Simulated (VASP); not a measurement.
# ZnCdPt2 in VASP: notebook

Runs on ZnCdPt2. Level: PBE. Tasks: single point, molecular dynamics.

Everything below comes from runs of VASP 6.6.1. Logs are shortened: lines on timing, memory, paths and dates and some standing lists are left out, and cuts for length are marked.

## Step 1: The structure

The cell holds a slab with vacuum, 4 atoms: a = 7.230 Å, b = 2.850 Å, c = 10.943 Å, α = 90.00°, β = 90.00°, γ = 91.95°.

The cell was built by a generator and needn't be a form met in nature.

## Step 2: Single point, PBE

The input, INCAR:

```
SYSTEM = ZnCdPt2
PREC     = Accurate       ! precision mode
ENCUT    = 520            ! plane-wave cutoff, eV
EDIFF    = 1E-7           ! SCF threshold, eV
ISMEAR   = 1              ! smearing method
SIGMA    = 0.15           ! smearing width, eV
LREAL    = .False.        ! projectors in reciprocal space
LASPH    = .True.         ! aspherical terms in the spheres
NELM     = 100            ! most SCF steps
ALGO     = Fast           ! electronic algorithm
ISIF     = 2              ! what is computed and relaxed
LWAVE    = .False.        ! write WAVECAR
LCHARG   = .False.        ! write CHGCAR
GGA      = PE             ! functional
NBANDS   = 30             ! bands
```

The input, KPOINTS:

```
Automatic mesh
0
Gamma
  2 5 2
  0 0 0
```

The input, POSCAR:

```
ZnCdPt2
1.0
    7.2298190000      0.0000000000      0.0000000000
   -0.0970760000      2.8484480000      0.0000000000
    0.0000000000      0.0000000000     10.9429070000
Pt Zn Cd
2 1 1
Direct
    0.2337342328      0.5710288550      0.2077760507
    0.7892939108      0.5794646769      0.1845484020
    0.0326865026      0.9665674079      0.0751405454
    0.5224366749      0.0682722662      0.0597469210
```

Potentials or basis: VASP PAW PBE potentials, release 64 (Pt, Zn, Cd).

The run is started by

```console
$ cat potpaw_PBE.64/Pt/POTCAR potpaw_PBE.64/Zn/POTCAR potpaw_PBE.64/Cd/POTCAR > POTCAR
$ mpirun -np 1 vasp_std > vasp.out
```

OUTCAR:

```text
SYSTEM = ZnCdPt2
   PREC = Accurate
   ENCUT = 520
   EDIFF = 1E-7
   ISMEAR = 1
   LREAL = .False.
   LASPH = .True.
   NELM = 100
   ISIF = 2
   GGA = PE

 ion  position               nearest neighbor table
   1  0.234  0.571  0.208-   3 2.37   3 2.65   4 2.96   4 3.04   2 3.22
   2  0.789  0.579  0.185-   3 2.37   4 2.74   4 2.78   3 2.79   1 3.22
   3  0.033  0.967  0.075-   1 2.37   2 2.37   1 2.65   2 2.79
   4  0.522  0.068  0.060-   2 2.74   2 2.78   1 2.96   1 3.04

  Warning from LATTYP: Monoclinic adjustment (A1->A3, A2->A1, A3->A2)!
  LATTYP: Found a simple monoclinic cell.
 ALAT       =     2.8501017102
 B/A-ratio  =     3.8394794687
 C/A-ratio  =     2.5366880677
 COS(beta)  =    -0.0340605388

  Lattice vectors:

 A1 = (  -0.0970760000,   2.8484480000,   0.0000000000)
 A2 = (   0.0000000000,   0.0000000000,  10.9429070000)
 A3 = (   7.2298190000,   0.0000000000,   0.0000000000)

Analysis of symmetry for initial positions (statically):
=====================================================================
 Subroutine PRICEL returns:
 Original cell was already a primitive cell.

 Routine SETGRP: Setting up the symmetry group for a
 simple monoclinic supercell.

 Subroutine GETGRP returns: Found  1 space group operations
 (whereof  1 operations were pure point group operations)
 out of a pool of  4 trial point group operations.

The static configuration has the point symmetry C_1 .

Analysis of symmetry for dynamics (positions and initial velocities):
=====================================================================
 Subroutine PRICEL returns:
 Original cell was already a primitive cell.

 Routine SETGRP: Setting up the symmetry group for a
 simple monoclinic supercell.

 Subroutine GETGRP returns: Found  1 space group operations
 (whereof  1 operations were pure point group operations)
 out of a pool of  4 trial point group operations.

The dynamic configuration has the point symmetry C_1 .

 Subroutine INISYM returns: Found  1 space group operations
 (whereof  1 operations are pure point group operations),
 and found     1 'primitive' translations

----------------------------------------------------------------------------------------

                                     Primitive cell

  volume of cell :     225.3556

  direct lattice vectors                    reciprocal lattice vectors
     7.229819000  0.000000000  0.000000000     0.138316049  0.004713854  0.000000000
    -0.097076000  2.848448000  0.000000000     0.000000000  0.351068371  0.000000000
     0.000000000  0.000000000 10.942907000     0.000000000  0.000000000  0.091383396

  length of vectors
     7.229819000  2.850101710 10.942907000     0.138396351  0.351068371  0.091383396

  position of ions in fractional coordinates (direct lattice)
     0.233734233  0.571028855  0.207776051
     0.789293911  0.579464677  0.184548402
     0.032686503  0.966567408  0.075140545
     0.522436675  0.068272266  0.059746921

  ion indices of the primitive-cell ions
   primitive index   ion index
                 1           1
                 2           2
                 3           3
                 4           4

----------------------------------------------------------------------------------------

 KPOINTS: Automatic mesh

Automatic generation of k-mesh.
 Grid dimensions read from file:
 generate k-points for:    2    5    2

 Generating k-lattice:

  Cartesian coordinates                     Fractional coordinates (reciprocal lattice)
     0.069158025  0.002356927  0.000000000     0.500000000 -0.000000000  0.000000000
     0.000000000  0.070213674  0.000000000     0.000000000  0.200000000  0.000000000
     0.000000000  0.000000000  0.045691698     0.000000000  0.000000000  0.500000000

  Length of vectors
     0.069198175  0.070213674  0.045691698

  Shift w.r.t. Gamma in fractional coordinates (k-lattice)
     0.000000000  0.000000000  0.000000000

 Subroutine IBZKPT returns following result:
 ===========================================

 Found     12 irreducible k-points:

 Following reciprocal coordinates:
            Coordinates               Weight
  0.000000  0.000000  0.000000      1.000000
  0.500000 -0.000000  0.000000      1.000000
  0.000000  0.200000  0.000000      2.000000
  0.500000  0.200000  0.000000      2.000000
  0.000000  0.400000  0.000000      2.000000
  0.500000  0.400000  0.000000      2.000000
  0.000000  0.000000  0.500000      1.000000
  0.500000 -0.000000  0.500000      1.000000
  0.000000  0.200000  0.500000      2.000000
  0.500000  0.200000  0.500000      2.000000
  0.000000  0.400000  0.500000      2.000000
  0.500000  0.400000  0.500000      2.000000
   k-points           NKPTS =     12   k-points in BZ     NKDIM =     12   number of bands    NBANDS=     30
   number of dos      NEDOS =    301   number of ions     NIONS =      4
   total plane-waves  NPLWV = 108864
   dimension x,y,z NGX =    54 NGY =   24 NGZ =   84
   dimension x,y,z NGXF=   108 NGYF=   48 NGZF=  168
   ions per type =               2   1   1
   NGX,Y,Z   is equivalent  to a cutoff of  12.42, 14.00, 12.76 a.u.
   NGXF,Y,Z  is equivalent  to a cutoff of  24.83, 28.00, 25.52 a.u.
 SYSTEM =  ZnCdPt2
   PREC   = accura    normal or accurate (medium, high low for compatibility)
   ISTART =      0    job   : 0-new  1-cont  2-samecut
   ICHARG =      2    charge: 1-file 2-atom 10-const
   ISPIN  =      1    spin polarized calculation?
   LNONCOLLINEAR =      F non collinear calculations
   LSORBIT =      F    spin-orbit coupling
   LASPH  =      T    aspherical Exc in radial PAW
   ENCUT  =  520.0 eV  38.22 Ry    6.18 a.u.  13.44  5.30 20.35*2*pi/ulx,y,z
   NELM   =    100;   NELMIN=  2; NELMDL= -5     # of ELM steps
   EDIFF  = 0.1E-06   stopping-criterion for ELM
   LREAL  =      F    real-space projection
   EDIFFG = 0.1E-05   stopping-criterion for IOM
   NSW    =      0    number of steps for IOM
   IBRION =     -1    ionic relax: 0-MD 1-quasi-New 2-CG
   NFREE  =      0    steps in history (QN), initial steepest desc. (CG)
   ISIF   =      2    stress and relaxation
   ISYM   =      2    0-nonsym 1-usesym 2-fastsym
   POTIM  = 0.5000    time-step for ionic-motion
   TEBEG  =    0.0;   TEEND  =   0.0 temperature during run
   PSTRESS=    0.0 pullay stress
   NELECT =      44.0000    total number of electrons
   NUPDOWN=      -1.0000    fix difference up-down
   EMIN   =  10.00;   EMAX   =-10.00  energy-range for DOS
   EFERMI =   0.00;   METHOD = LEGACY
   ISMEAR =     1;   SIGMA  =   0.15  broadening in eV -4-tet -1-fermi 0-gaus
   EFERMI_NEDOS =   21; number of points for ismear=-14 and -15
   IALGO  =     68    algorithm
   IMIX   =      4    mixing-type and parameters
     AMIX     =   0.40;   BMIX     =  1.00
     AMIX_MAG =   1.60;   BMIX_MAG =  1.00
  volume/ion in A,a.u.               =      56.34       380.19
  Fermi-wavevector in a.u.,A,eV,Ry     =   0.949736  1.794741 12.272435  0.901999
  Thomas-Fermi vector in A             =   2.078047
   LORBIT       =      0    0 simple, 1 ext, 2 COOP (PROOUT), +10 PAW based schemes
   GGA     = PE    functional components
   LHFCALC =     F    Hartree Fock is set to
   AEXX    =    0.0000 exact exchange contribution
   IVDW    =     0    specifies the selected vdW correction
   LEPSILON=     F    determine dielectric tensor
   LRPA    =     F    only Hartree local field effects (RPA)
 non-spin polarized calculation
 RMM-DIIS sequential band-by-band and
 Methfessel and Paxton  Order N= 1 SIGMA  =   0.15
  energy-cutoff  :      520.00
  volume of cell :      225.36
 maximum number of plane-waves:      6092
 NGX is ok and might be reduce to    54
   NGX = 27   NGY = 11   NGZ = 41

 number of electron      43.9999995 magnetization

 Free energy of the ion-electron system (eV)
  ---------------------------------------------------
  ext. energy  EPLUGINS =         0.00000000
  ---------------------------------------------------
  free energy    TOTEN  =       -11.62035025 eV

  energy without entropy =      -11.61971662  energy(sigma->0) =      -11.62013904

 E-fermi :  -1.4168     XC(G=0):  -5.1863

 val. band max:       -1.4419540969   @ k =   0.5000  -0.0000   0.0000
 cond. band min:      -1.4152393952   @ k =   0.0000   0.2000   0.5000
 fundamental gap:      0.0267147017
 Fermi energy:        -1.4168453119

 k-point     1 :       0.0000    0.0000    0.0000
  band No.  band energies     occupation
      1     -10.4564      2.00000
      2      -9.6777      2.00000
      3      -9.5929      2.00000
      4      -9.2422      2.00000
      5      -9.1533      2.00000
      6      -8.5774      2.00000
[... 22 lines left out ...]
     29       4.2503      0.00000
     30       4.4821      0.00000

 k-point     2 :       0.5000   -0.0000    0.0000
  band No.  band energies     occupation
      1     -10.4558      2.00000
      2      -9.6895      2.00000
      3      -9.5715      2.00000
      4      -9.2422      2.00000
      5      -9.1534      2.00000
      6      -8.5197      2.00000
[... 22 lines left out ...]
     29       4.0007      0.00000
     30       4.2418      0.00000

 k-point     3 :       0.0000    0.2000    0.0000
  band No.  band energies     occupation
      1      -9.9353      2.00000
      2      -9.6266      2.00000
      3      -9.5451      2.00000
      4      -9.5368      2.00000
      5      -9.4554      2.00000
      6      -8.2194      2.00000
[... 22 lines left out ...]
     29       5.0459      0.00000
     30       5.1615      0.00000

 k-point     4 :       0.5000    0.2000    0.0000
  band No.  band energies     occupation
      1      -9.9340      2.00000
      2      -9.6328      2.00000
      3      -9.5433      2.00000
      4      -9.5206      2.00000
      5      -9.4562      2.00000
      6      -8.2097      2.00000
[... 22 lines left out ...]
     29       4.8754      0.00000
     30       5.1526      0.00000

 k-point     5 :       0.0000    0.4000    0.0000
  band No.  band energies     occupation
      1      -9.9934      2.00000
      2      -9.8843      2.00000
      3      -9.5481      2.00000
      4      -9.4571      2.00000
      5      -9.1196      2.00000
      6      -8.2741      2.00000
[... 22 lines left out ...]
     29       5.2163      0.00000
     30       5.4898      0.00000

 k-point     6 :       0.5000    0.4000    0.0000
  band No.  band energies     occupation
      1      -9.9921      2.00000
      2      -9.8841      2.00000
      3      -9.5509      2.00000
      4      -9.4450      2.00000
      5      -9.1117      2.00000
      6      -8.2716      2.00000
[... 22 lines left out ...]
     29       4.9286      0.00000
     30       5.1063      0.00000

 k-point     7 :       0.0000    0.0000    0.5000
  band No.  band energies     occupation
      1     -10.4564      2.00000
      2      -9.6777      2.00000
      3      -9.5929      2.00000
      4      -9.2422      2.00000
      5      -9.1533      2.00000
      6      -8.5774      2.00000
[... 22 lines left out ...]
     29       4.4260      0.00000
     30       5.0326      0.00000

 k-point     8 :       0.5000   -0.0000    0.5000
  band No.  band energies     occupation
      1     -10.4558      2.00000
      2      -9.6895      2.00000
      3      -9.5715      2.00000
      4      -9.2422      2.00000
      5      -9.1534      2.00000
      6      -8.5197      2.00000
[... 22 lines left out ...]
     29       3.4311      0.00000
     30       3.5721      0.00000

 k-point     9 :       0.0000    0.2000    0.5000
  band No.  band energies     occupation
      1      -9.9353      2.00000
      2      -9.6266      2.00000
      3      -9.5451      2.00000
      4      -9.5368      2.00000
      5      -9.4554      2.00000
      6      -8.2194      2.00000
[... 22 lines left out ...]
     29       5.3902      0.00000
     30       6.1329      0.00000

 k-point    10 :       0.5000    0.2000    0.5000
  band No.  band energies     occupation
      1      -9.9340      2.00000
      2      -9.6328      2.00000
      3      -9.5433      2.00000
      4      -9.5206      2.00000
      5      -9.4562      2.00000
      6      -8.2097      2.00000
[... 22 lines left out ...]
     29       4.1657      0.00000
     30       4.3480      0.00000

 k-point    11 :       0.0000    0.4000    0.5000
  band No.  band energies     occupation
      1      -9.9934      2.00000
      2      -9.8843      2.00000
      3      -9.5481      2.00000
      4      -9.4572      2.00000
      5      -9.1196      2.00000
      6      -8.2741      2.00000
[... 22 lines left out ...]
     29       5.2205      0.00000
     30       5.5344      0.00000

 k-point    12 :       0.5000    0.4000    0.5000
  band No.  band energies     occupation
      1      -9.9921      2.00000
      2      -9.8841      2.00000
      3      -9.5509      2.00000
      4      -9.4450      2.00000
      5      -9.1117      2.00000
      6      -8.2716      2.00000
[... 22 lines left out ...]
     29       5.0176      0.00000
     30       5.2353      0.00000

------------------------ aborting loop because EDIFF is reached ----------------------------------------

  FORCE on cell =-STRESS in cart. coord.  units (eV):
  Direction    XX          YY          ZZ          XY          YZ          ZX
  --------------------------------------------------------------------------------------
  -------------------------------------------------------------------------------------
  Total       -0.8365519     -1.0741128     -1.1881034      0.4855701     -1.6706750      0.9766033
  in kB       -5.9475078     -7.6364591     -8.4468811      3.4521849    -11.8777483      6.9432107
  external PRESSURE =      -7.3436160 kB  Pullay stress =       0.0000000 kB

 VOLUME and BASIS-vectors are now :
 -----------------------------------------------------------------------------
  energy-cutoff  :      520.00
  volume of cell :      225.36
      direct lattice vectors                 reciprocal lattice vectors
     7.229819000  0.000000000  0.000000000     0.138316049  0.004713854  0.000000000
    -0.097076000  2.848448000  0.000000000     0.000000000  0.351068371  0.000000000
     0.000000000  0.000000000 10.942907000     0.000000000  0.000000000  0.091383396

 POSITION                                       TOTAL-FORCE (eV/Angst)
 -----------------------------------------------------------------------------------
      1.63442      1.62655      2.27367         0.656011     -0.622185     -0.426333
      5.65020      1.65057      2.01950        -0.049798     -0.649037     -0.296259
      0.14249      2.75322      0.82226        -0.104281      1.328816     -0.158717
      3.77049      0.19447      0.65381        -0.501933     -0.057594      0.881309
 -----------------------------------------------------------------------------------
    total drift:                                0.000064     -0.000549     -0.001001

  FREE ENERGIE OF THE ION-ELECTRON SYSTEM (eV)
  ---------------------------------------------------
  free  energy   TOTEN  =       -11.6203502547 eV

  energy  without entropy=      -11.6197166167  energy(sigma->0) =      -11.62013904
```

Run time: 61 s. Hardware: 1 thread of Intel Xeon 6975P-C (Granite Rapids), shared host; peak memory 0.37 GiB.

Results:

```yaml
Free_energy: -11.6204 eV
Largest_force: 1.342 eV/Å
Band_gap_on_the_k_mesh: none (metal or under the smearing width)
```

Forces in eV/Å, atoms in the order of the input:
```
Pt   0.656 -0.622 -0.426
Pt  -0.050 -0.649 -0.296
Zn  -0.104  1.329 -0.159
Cd  -0.502 -0.058  0.881
```

Caveat: the k mesh is coarse (spacing up to 0.44 Å⁻¹), so the values aren't converged. The run has no spin-orbit coupling, so splittings on Pt are missing.

(Continued in part 2 of 2.)
